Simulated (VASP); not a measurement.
A run of VASP 6.6.1 is set up as follows.

The input INCAR:

```
SYSTEM = Ni5C2
PREC = Accurate ; ENCUT = 520
EDIFF = 1E-7 ; ISMEAR = -1
SIGMA = 0.05 ; LREAL = .FALSE.
LASPH = .TRUE. ; NELM = 100
ALGO = Normal ; ISIF = 2
LWAVE = .FALSE. ; LCHARG = .FALSE.
ISPIN = 2 ; MAGMOM = 1 1 1 1 1 0 0
LORBIT = 11 ; LMAXMIX = 4
GGA = PE ; NBANDS = 42
```

Contents of KPOINTS:

```
Automatic mesh
0
G
  12 12 1
  0 0 0
```

The input POSCAR:

```
Ni5C2
1.0
    2.4920000000      0.0000000000      0.0000000000
   -1.2460000000      2.1581353062      0.0000000000
    0.0000000000      0.0000000000     23.3360000000
Ni C
5 2
Direct
    0.0000000000      0.0000000000      0.2785395955
    0.3333333333      0.6666666667      0.3657010627
    0.6666666667      0.3333333333      0.4528625300
    0.0000000000      0.0000000000      0.5400239973
    0.3333333333      0.6666666667      0.6271854645
    0.3333333333      0.6666666667      0.7214604045
    0.6666666667      0.3333333333      0.7214604045
```

Potentials or basis: VASP PAW PBE potentials, release 64 (Ni, C).

The run is started by

```console
$ cat potpaw_PBE.64/Ni/POTCAR potpaw_PBE.64/C/POTCAR > POTCAR
$ mpirun -np 1 vasp_std > vasp.out
```

**Question.** Predict the band gap on the k mesh.

**Answer.** None (metal or under the smearing width).

**Question.** Estimate the net moment.

**Answer.** 3.33 μB per cell.

**Question.** Estimate the site moments.

**Answer.** Ni +0.71, +0.72, +0.68, +0.59; C -0.02, +0.03 μB.

Forces in eV/Å, atoms in the order of the input:
```
Ni   0.000  0.000  0.173
Ni   0.000  0.000 -0.126
Ni   0.000  0.000  0.014
Ni   0.000  0.000  0.031
Ni   0.000  0.000 -0.014
C    0.000  0.000 -0.068
C    0.000  0.000 -0.010
```

Timing: the PBE single point behind this (7 atoms in its input) needed 6.5 min on one MPI rank of Intel Xeon 6975P-C (Granite Rapids). The host was shared with other jobs.
